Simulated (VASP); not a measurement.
# Tl: surface energy and work function by face, part 3 of 4

How do surface energy, work function and relaxation of Tl depend on the face?

VASP 6.6.1; PBE; plane waves and PAW (Tl).

So far. Step 3 (The bulk reference, job self-consistent run, k-mesh …): The run ends at a pressure of 0.00 GPa. Step 4 (Relaxing the slab, 8 atoms, face Tl(0001)): The run ended after 9 ionic steps, 0.011 eV below its first step, once the forces on the free atoms met EDIFFG = -0.03.

**5. Potential and states of the slab, 8 atoms, face Tl(0001)**

A static run writes the electrostatic potential without exchange and correlation (LVHAR), which is flat in the vacuum and gives the level to count from. The dipole correction cancels the field that unlike faces would set up across the vacuum.

The input, INCAR:

```
SYSTEM = Tl
PREC = Normal
ENCUT = 320
EDIFF = 1E-06
NELM = 120
ISMEAR = 1
SIGMA = 0.15
LREAL = .FALSE.
ALGO = Fast
GGA = PE
NBANDS = 20
LORBIT = 11
LWAVE = .FALSE.
LCHARG = .TRUE.
KPAR = 4
LASPH = .TRUE.
IDIPOL = 3
LDIPOL = .TRUE.
DIPOL = 0.5 0.5 0.5
LVHAR = .TRUE.
LVACPOTAV = .TRUE.
NEDOS = 1500
```

The input, POSCAR:

```
Tl
1.0
    3.6035505174      0.0000000000      0.0000000000
    1.8017752587      3.1207662919      0.0000000000
    0.0000000000      0.0000000000     34.4010929091
Tl
8
Direct
    0.6666666700      0.6666666700      0.2186307024
    0.0000000000      0.0000000000      0.2999158186
    0.6666666700      0.6666666700      0.3779444787
    0.0000000000      0.0000000000      0.4588841752
    0.6666666700      0.6666666700      0.5411158248
    0.0000000000      0.0000000000      0.6220555213
    0.6666666700      0.6666666700      0.7000841814
    0.0000000000      0.0000000000      0.7813692976
```

The input, KPOINTS:

```
Automatic mesh
0
Gamma
12 12 1
0 0 0
```

Potentials, in the order of the species: Tl (PBE family, release 64).

On the command line:

```sh
$ mpirun -np 4 vasp_std
```

The program printed:

```text
[... set-up lines as in an earlier step ...]
 entering main loop
       N       E                     dE             d eps       ncg     rms          rms(c)
DAV:   1     0.143028904188E+03    0.14303E+03   -0.44539E+03   760   0.560E+02
DAV:   2     0.100652024929E+01   -0.14202E+03   -0.13633E+03  1048   0.121E+02
DAV:   3    -0.170771706878E+02   -0.18084E+02   -0.17687E+02   908   0.497E+01
DAV:   4    -0.177803910256E+02   -0.70322E+00   -0.69525E+00  1056   0.113E+01
DAV:   5    -0.178019605258E+02   -0.21570E-01   -0.21565E-01  1152   0.211E+00    0.130E+00
RMM:   6    -0.184204694591E+02   -0.61851E+00   -0.10114E+00  1000   0.159E+00    0.201E+00
RMM:   7    -0.175846339013E+02    0.83584E+00   -0.19528E-01   834   0.110E+00    0.680E-01
RMM:   8    -0.175498780088E+02    0.34756E-01   -0.75371E-02   954   0.828E-01    0.323E-01
RMM:   9    -0.175383979515E+02    0.11480E-01   -0.31744E-02   958   0.675E-01    0.951E-02
RMM:  10    -0.175384255435E+02   -0.27592E-04   -0.76216E-03  1113   0.322E-01    0.495E-02
RMM:  11    -0.175379678127E+02    0.45773E-03   -0.10608E-03   937   0.129E-01    0.330E-02
RMM:  12    -0.175378880464E+02    0.79766E-04   -0.51825E-04  1007   0.820E-02    0.157E-02
RMM:  13    -0.175380326934E+02   -0.14465E-03   -0.24271E-04   978   0.511E-02    0.988E-03
RMM:  14    -0.175380977561E+02   -0.65063E-04   -0.76570E-05   977   0.305E-02    0.527E-03
RMM:  15    -0.175381747151E+02   -0.76959E-04   -0.36121E-05   965   0.207E-02    0.444E-03
RMM:  16    -0.175382728218E+02   -0.98107E-04   -0.95444E-06   896   0.992E-03    0.226E-03
RMM:  17    -0.175383405765E+02   -0.67755E-04   -0.74778E-06   841   0.718E-03    0.123E-03
RMM:  18    -0.175383859410E+02   -0.45365E-04   -0.33694E-06   778   0.465E-03    0.615E-04
RMM:  19    -0.175384011948E+02   -0.15254E-04   -0.14828E-06   737   0.273E-03    0.303E-04
RMM:  20    -0.175384041912E+02   -0.29964E-05   -0.29817E-07   550   0.151E-03    0.946E-05
RMM:  21    -0.175384045326E+02   -0.34144E-06   -0.59405E-08   395   0.113E-03
 -----------------------------------------------------------------------------
|                                                                             |
|           W    W    AA    RRRRR   N    N  II  N    N   GGGG   !!!           |
|           W    W   A  A   R    R  NN   N  II  NN   N  G    G  !!!           |
|           W    W  A    A  R    R  N N  N  II  N N  N  G       !!!           |
|           W WW W  AAAAAA  RRRRR   N  N N  II  N  N N  G  GGG   !            |
|           WW  WW  A    A  R   R   N   NN  II  N   NN  G    G                |
|           W    W  A    A  R    R  N    N  II  N    N   GGGG   !!!           |
|                                                                             |
|     Did not find any points to average over, which means that no vacuum     |
|     field-free region was found. Please increase the size of  your cell     |
|     in the dimension of the dipole correction to obtain accurate            |
|     workfunction values.                                                    |
|                                                                             |
 -----------------------------------------------------------------------------

   1 F= -.17538405E+02 E0= -.17536553E+02  d E =-.555516E-02
```

It took 11 s on 4 MPI ranks of Intel Xeon 6975P-C (Granite Rapids), shared host; peak memory 0.88 GiB; 41 s of CPU time.

OUTCAR, selected parts (step 5):

```text
   NELECT =      24.0000    total number of electrons

 dipolmoment           0.000000      0.000000     -0.000002 electrons x Angstroem

 E-fermi :   1.2893

 k-point     1 :       0.0000    0.0000    0.0000
  band No.  band energies     occupation
    ...
      6      -5.7161      2.00000
      7      -4.7388      2.00000
      8      -3.9770      2.00000
      9      -0.7949      2.00000
     10       0.1114      2.00000
     11       1.4332     -0.04076
     12       2.7951     -0.00000
     13       3.9805     -0.00000
     14       4.7949      0.00000
     15       4.9140      0.00000
    ...

  Total       -0.6803833     -0.6803833     -0.4930777      0.0000000      0.0000000      0.0000000
  in kB       -2.8177350     -2.8177350     -2.0420285      0.0000000      0.0000000      0.0000000
  external PRESSURE =      -2.5591662 kB  Pullay stress =       0.0000000 kB

 POSITION                                       TOTAL-FORCE (eV/Angst)
 -----------------------------------------------------------------------------------
      3.60355      2.08051      7.52114        -0.000000      0.000000      0.029200
      0.00000      0.00000     10.31743         0.000000     -0.000000     -0.006991
      3.60355      2.08051     13.00170         0.000000     -0.000000     -0.004820
      0.00000      0.00000     15.78612         0.000000      0.000000      0.020791
      3.60355      2.08051     18.61498        -0.000000      0.000000     -0.020791
      0.00000      0.00000     21.39939        -0.000000      0.000000      0.004820
      3.60355      2.08051     24.08366        -0.000000      0.000000      0.006991
      0.00000      0.00000     26.87996         0.000000     -0.000000     -0.029200
 -----------------------------------------------------------------------------------
    total drift:                               -0.000006     -0.000003     -0.000045

  FREE ENERGIE OF THE ION-ELECTRON SYSTEM (eV)
  ---------------------------------------------------
  free  energy   TOTEN  =       -17.5384045326 eV

  energy  without entropy=      -17.5328493765  energy(sigma->0) =      -17.53655281

 vacuum level on the upper side and lower side of the slab         4.800         4.800

[... 8 parts as in an earlier step ...]

[... 9 further parts left out ...]
```

This step gave:

```yaml
electronic_cycles: 21
fermi_energy: 1.289 eV
dipole_moment: 0, 0, -2.00e-6 e·Å
vacuum_levels: 4.8, 4.8 eV
work_functions_of_the_upper_and_lower_face: 3.511, 3.511 eV
```

The planar average of the electrostatic potential oscillates, so the rows of the table below give means over windows of 2.79 Å about each position, cut where the curve ends. Its maxima inside the range that stand out by 2 % of the span (Å: eV): 8.9: 1.66, 11.6: 1.35, 14.4: 1.74, 17.2: 1.85, 20.0: 1.74, 22.8: 1.35, 25.5: 1.66. Its minima: 7.5: -8.94, 10.3: -8.89, 13.0: -8.89, 15.8: -8.85, 18.6: -8.85, 21.4: -8.89, 24.1: -8.89, 26.9: -8.94.

Zero at the Fermi level. Table of planar average of the electrostatic potential by height; means over each step:

height (Å), planar average of the electrostatic potential (eV) and a bar from the least value:
```
     1.40       3.51 ##############################
     4.19       3.46 ##############################
     6.98      -3.32 ###
     9.77      -3.88 #
    12.56      -4.01 
    15.35      -3.84 #
    18.14      -3.77 #
    20.93      -3.85 #
    23.72      -3.98 
    26.51      -3.92 
    29.30       3.03 ############################
    32.09       3.51 ##############################
```

Density of states in the PAW spheres, an atom over height of the layer and energy from the Fermi level.

Ten even steps from '_' (-0.001 states/eV) to '@' (0.781 states/eV), each cell a mean:
```
====::----::====
**++++====++++**
================
++**++++++++**++
--==++====++==--
..::::::::::::..
__............__
________________
________________
________________
________________
__::--------::__
**@@@@%%%%@@@@**
%%************%%
##====++++====##
**++++++++++++**
++==--====--==++
++============++
--::::----::::--
----------------
--::::::::::::--
::::::::::::::::
```
Columns: height of the layer (Å) from 7.5 to 26.9; rows upwards: energy from the Fermi level (eV) from -7.9 to 0.5.

Valence density in the ca plane at fractional y = 0.000, with atoms of Tl within 0.2 Å of it. It is the smooth field of the valence electrons, not physical close to the nuclei.

Ten even steps from '0' (0.00 e/Å³) to '9' (0.17 e/Å³), each cell a mean:
```
25985333333589633896433333478634995200000000
89974445544469988985445544468989973100000000
98754467765446898764567765446899742100000000
55433579986434555444579986434555421000000000
44333589986433444434689986433444321000000000
76543578875445677644578875444677531000000000
99864456654458999975556654457999963100000000
57985334444479866996444443468867984100000000
04895333333589512797433333478513895200000000
```
Columns run along c (16.0 Å, from fractional 0.46 to 0.93 of the cell), rows up along a (3.6 Å). Atoms in or near the plane, at fractional coordinates: Tl at (0.62, 0.00), Tl at (0.78, 0.00).

The map of layer states is cut here 0.5 eV above the Fermi level, so it leaves out the states above that.

The vacuum level lies 3.51 eV above the Fermi level at the upper face; both faces agree, as the slab has next to no dipole.

The program found no field-free point at its default tolerance, but its printed level agrees with the flat part of the planar average.

On this mesh the fine structure of the density of states is sampling noise, and high empty states may be cut by the number of bands.

**6. Relaxing the slab, 12 atoms, face Tl(10-10)**

System of this step: Tl(10-10). The cell holds 12 atoms: 12 Tl. Cell: a = 3.604 Å, b = 5.543 Å, c = 31.644 Å, α = 90.0°, β = 90.0°, γ = 90.0°. It derives from Tl. 12 layers of hcp Tl, cut at this functional's lattice. Vacuum lies along c.

The input, INCAR:

```
SYSTEM = Tl
PREC = Normal
ENCUT = 320
EDIFF = 1E-05
NELM = 120
ISMEAR = 1
SIGMA = 0.15
LREAL = .FALSE.
ALGO = Fast
GGA = PE
NBANDS = 30
LORBIT = 11
LWAVE = .FALSE.
LCHARG = .FALSE.
KPAR = 4
LASPH = .TRUE.
IBRION = 2
NSW = 40
ISIF = 2
EDIFFG = -0.03
POTIM = 0.4
MAXMIX = 40
```

The input, POSCAR:

```
Tl
1.0
    3.6035505174      0.0000000000      0.0000000000
    0.0000000000      5.5431694026      0.0000000000
    0.0000000000      0.0000000000     31.6440868901
Tl
12
Direct
    0.0000000000      0.0000000000      0.2370111000
    0.5000000000      0.0000000000      0.3356319400
    0.5000000000      0.5000000000      0.2698847200
    0.0000000000      0.0000000000      0.4342527800
    0.0000000000      0.5000000000      0.3685055500
    0.5000000000      0.0000000000      0.5328736100
    0.5000000000      0.5000000000      0.4671263900
    0.0000000000      0.0000000000      0.6314944500
    0.0000000000      0.5000000000      0.5657472200
    0.5000000000      0.0000000000      0.7301152800
    0.5000000000      0.5000000000      0.6643680600
    0.0000000000      0.5000000000      0.7629889000
```

The input, KPOINTS:

```
Automatic mesh
0
Gamma
8 6 1
0 0 0
```

On the command line:

```sh
$ mpirun -np 4 vasp_std
```

The program printed:

```text
[banner, memory and clock lines left out]
running    4 mpi-ranks, on    1 nodes
 distrk:  each k-point on    1 cores,    4 groups
 distr:  one band on    1 cores,    1 groups

 POSCAR found type information on POSCAR Tl
 POSCAR found :  1 types and      12 ions
 LDA part: xc-table for (Slater+PW92), standard interpolation
 POSCAR, INCAR and KPOINTS ok, starting setup
 FFT: planning ... GRIDC
 FFT: planning ... GRID_SOFT
 FFT: planning ... GRID
 WAVECAR not read
 entering main loop
       N       E                     dE             d eps       ncg     rms          rms(c)
DAV:   1     0.218538514447E+03    0.21854E+03   -0.65113E+03  1200   0.560E+02
DAV:   2     0.536664834543E+01   -0.21317E+03   -0.20244E+03  1606   0.119E+02
DAV:   3    -0.253453585449E+02   -0.30712E+02   -0.30063E+02  1420   0.527E+01
DAV:   4    -0.266409810796E+02   -0.12956E+01   -0.12872E+01  1578   0.126E+01
DAV:   5    -0.266921256517E+02   -0.51145E-01   -0.51112E-01  1804   0.258E+00    0.153E+00
RMM:   6    -0.267871755987E+02   -0.95050E-01   -0.56571E-01  1239   0.126E+00    0.167E+00
RMM:   7    -0.263770007563E+02    0.41017E+00   -0.11909E-01  1231   0.872E-01    0.776E-01
RMM:   8    -0.263114990964E+02    0.65502E-01   -0.11103E-01  1213   0.934E-01    0.230E-01
RMM:   9    -0.263081372682E+02    0.33618E-02   -0.34204E-02  1301   0.589E-01    0.113E-01
RMM:  10    -0.263077241231E+02    0.41315E-03   -0.64334E-03  1267   0.291E-01    0.391E-02
RMM:  11    -0.263076728898E+02    0.51233E-04   -0.27144E-03  1325   0.163E-01    0.285E-02
RMM:  12    -0.263079416549E+02   -0.26877E-03   -0.96440E-04  1236   0.822E-02    0.155E-02
RMM:  13    -0.263081079115E+02   -0.16626E-03   -0.29992E-04  1212   0.482E-02    0.101E-02
RMM:  14    -0.263082812536E+02   -0.17334E-03   -0.93885E-05  1050   0.305E-02    0.461E-03
RMM:  15    -0.263083301779E+02   -0.48924E-04   -0.31705E-05   919   0.158E-02    0.344E-03
RMM:  16    -0.263084465669E+02   -0.11639E-03   -0.32148E-05   883   0.118E-02    0.189E-03
RMM:  17    -0.263085084979E+02   -0.61931E-04   -0.62523E-06   786   0.672E-03    0.116E-03
RMM:  18    -0.263085809124E+02   -0.72415E-04   -0.99338E-06   699   0.538E-03    0.530E-04
RMM:  19    -0.263085854565E+02   -0.45440E-05   -0.81130E-07   490   0.302E-03
   1 F= -.26308585E+02 E0= -.26310899E+02  d E =-.263086E+02
 curvature:   0.00 expect dE= 0.000E+00 dE for cont linesearch  0.000E+00
 trial: gam= 0.00000 g(F)=  0.805E-03 g(S)=  0.000E+00 ort = 0.000E+00 (trialstep = 0.100E+01)
 search vector abs. value=  0.805E-03
 bond charge predicted
       N       E                     dE             d eps       ncg     rms          rms(c)
DAV:   1    -0.263093267562E+02   -0.74584E-03   -0.33807E-03  1538   0.202E-01    0.931E-03
RMM:   2    -0.263093446017E+02   -0.17845E-04   -0.29830E-04  1195   0.594E-02    0.382E-03
RMM:   3    -0.263093635791E+02   -0.18977E-04   -0.93822E-05  1125   0.319E-02    0.152E-03
RMM:   4    -0.263093650846E+02   -0.15056E-05   -0.16811E-05   797   0.148E-02
   2 F= -.26309365E+02 E0= -.26311728E+02  d E =-.779628E-03
[...]
3 F= -.26311300E+02 E0= -.26313818E+02  d E =-.271446E-02
 curvature:  -2.79 expect dE=-0.104E-02 dE for cont linesearch -0.988E-03
 ZBRENT: increasing intervall
 opt :  10.0000  next Energy=   -26.313331 (dE=-0.475E-02)
 bond charge predicted
       N       E                     dE             d eps       ncg     rms          rms(c)
DAV:   1    -0.263120655908E+02   -0.76684E-03   -0.12109E-01  1226   0.121E+00    0.509E-02
RMM:   2    -0.263129415015E+02   -0.87591E-03   -0.10052E-02  1203   0.355E-01    0.649E-03
RMM:   3    -0.263132988781E+02   -0.35738E-03   -0.31664E-03  1377   0.185E-01    0.104E-02
RMM:   4    -0.263133629314E+02   -0.64053E-04   -0.63729E-04  1354   0.761E-02    0.137E-02
RMM:   5    -0.263133657666E+02   -0.28353E-05   -0.29799E-05   926   0.211E-02
   4 F= -.26313366E+02 E0= -.26316232E+02  d E =-.478031E-02
 curvature:  -5.74 expect dE=-0.777E-03 dE for cont linesearch -0.107E-03
 trial: gam= 0.01565 g(F)=  0.135E-03 g(S)=  0.000E+00 ort = 0.123E-03 (trialstep = 0.280E+01)
 search vector abs. value=  0.139E-03
 reached required accuracy - stopping structural energy minimisation
```

It took 37 s on 4 MPI ranks; peak memory 1.2 GiB; 2.4 min of CPU time.

OUTCAR, selected parts (step 6):

```text
   k-points           NKPTS =     20   k-points in BZ     NKDIM =     20   number of bands    NBANDS=     30

   ENCUT  =  320.0 eV  23.52 Ry    4.85 a.u.   5.26  8.09 46.16*2*pi/ulx,y,z

   NELECT =      36.0000    total number of electrons

 E-fermi :   0.8421

 k-point     1 :       0.0000    0.0000    0.0000
  band No.  band energies     occupation
    ...
     14      -1.0791      2.00000
     15      -0.5533      2.00000
     16       0.2407      2.00000
     17       0.2745      2.00000
     18       0.3471      2.00003
     19       0.9866     -0.04176
     20       1.0771     -0.04923
     21       1.8929     -0.00000
     22       1.8965     -0.00000
     23       2.3946     -0.00000
    ...

  Total       -2.6462484      0.5050969     -0.5321567      0.0000000      0.0000000      0.0000000
  in kB       -6.7074874      1.2802771     -1.3488660      0.0000000      0.0000000      0.0000000
  external PRESSURE =      -2.2586921 kB  Pullay stress =       0.0000000 kB

 POSITION                                       TOTAL-FORCE (eV/Angst)
 -----------------------------------------------------------------------------------
      0.00000      0.00000      7.51650         0.000000      0.000000      0.022559
      1.80178      0.00000     10.59903         0.000000      0.000000      0.000016
      1.80178      2.77158      8.55529         0.000000      0.000000      0.008672
      0.00000      0.00000     13.74409         0.000000      0.000000     -0.027550
      0.00000      2.77158     11.65470         0.000000      0.000000      0.016121
      1.80178      0.00000     16.83912         0.000000      0.000000     -0.012234
      1.80178      2.77158     14.80497         0.000000      0.000000      0.012234
      0.00000      0.00000     19.98938         0.000000      0.000000     -0.016121
      0.00000      2.77158     17.90000         0.000000      0.000000      0.027550
      1.80178      0.00000     23.08880         0.000000      0.000000     -0.008672
      1.80178      2.77158     21.04506         0.000000      0.000000     -0.000016
      0.00000      2.77158     24.12759         0.000000      0.000000     -0.022559
 -----------------------------------------------------------------------------------
    total drift:                                0.000000      0.000000      0.000000

  FREE ENERGIE OF THE ION-ELECTRON SYSTEM (eV)
  ---------------------------------------------------
  free  energy   TOTEN  =       -26.3133657666 eV

  energy  without entropy=      -26.3219652875  energy(sigma->0) =      -26.31623227

[... 1 part as in an earlier step ...]

[... 15 further parts left out ...]
```

CONTCAR:

```
Tl
   1.00000000000000
     3.6035505174000000    0.0000000000000000    0.0000000000000000
     0.0000000000000000    5.5431694026000002    0.0000000000000000
     0.0000000000000000    0.0000000000000000   31.6440868900999988
  Tl
    12
Direct
     0.0000000000000000    0.0000000000000000    0.2375323957737928
     0.5000000000000000    0.0000000000000000    0.3349450081111500
     0.5000000000000000    0.5000000000000000    0.2703598104366567
     0.0000000000000000    0.0000000000000000    0.4343336435082250
     0.0000000000000000    0.5000000000000000    0.3683059150281348
     0.5000000000000000    0.0000000000000000    0.5321411743567527
     0.5000000000000000    0.5000000000000000    0.4678588256432473
     0.0000000000000000    0.0000000000000000    0.6316940849718653
     0.0000000000000000    0.5000000000000000    0.5656663564917750
     0.5000000000000000    0.0000000000000000    0.7296401895633432
     0.5000000000000000    0.5000000000000000    0.6650549918888501
     0.0000000000000000    0.5000000000000000    0.7624676042262072
```

The run keeps the 8 symmetry operations of its start, so it cannot find a distortion of lower symmetry.

The steps of the relaxation:

```
step  energy less that of the first step (eV)  largest force (eV/Å)
   1                                   0.0000                0.0601
   2                                  -0.0008                0.0546
   3                                  -0.0027                0.0409
   4                                  -0.0048                0.0275
```

The atoms that moved most (Å):

```
atom     dx     dy      dz  length
 Tl7  0.000  0.000   0.023   0.023
 Tl6  0.000  0.000  -0.023   0.023
 Tl2  0.000  0.000  -0.022   0.022
Tl11  0.000  0.000   0.022   0.022
 Tl1  0.000  0.000   0.016   0.016
Tl12  0.000  0.000  -0.016   0.016
Tl10  0.000  0.000  -0.015   0.015
 Tl3  0.000  0.000   0.015   0.015
```

Final coordinates:

```xyz
12
Lattice="3.6036 0.0000 0.0000 0.0000 5.5432 0.0000 0.0000 0.0000 31.6441" Properties=species:S:1:pos:R:3
Tl    0.0000    0.0000    7.5165
Tl    1.8018    0.0000   10.5990
Tl    1.8018    2.7716    8.5553
Tl    0.0000    0.0000   13.7441
Tl    0.0000    2.7716   11.6547
Tl    1.8018    0.0000   16.8391
Tl    1.8018    2.7716   14.8050
Tl    0.0000    0.0000   19.9894
Tl    0.0000    2.7716   17.9000
Tl    1.8018    0.0000   23.0888
Tl    1.8018    2.7716   21.0451
Tl    0.0000    2.7716   24.1276
```

Numbers from this step:

```
electronic cycles       : 33
electrons               : 36
free energy (TOTEN)     : -26.31 eV
energy at zero smearing : -26.32 eV
Fermi energy            : 0.8421 eV
```

The run ended after 4 ionic steps, 0.005 eV below its first step, once the forces on the free atoms met EDIFFG = -0.03.

[end of part 3 of 4]

[Lines on the potential files, build, host, timing and source positions are cut from VASP's logs without a mark.]

[Logs are printed without paths, hosts, clocks, repeated set-up lines and the standing remarks that a program may print on its own settings, such as how far it seeks lower states.]

[Hosts, paths, dates, database ids (printed as entryN), source tags and the programs' standing remarks are cut or masked in the printed files.]

[Runs that stopped without an error message from VASP are left out.]

[In band tables of VASP the shares of atoms and orbitals are scaled to a sum of 1 inside the atoms' spheres.]
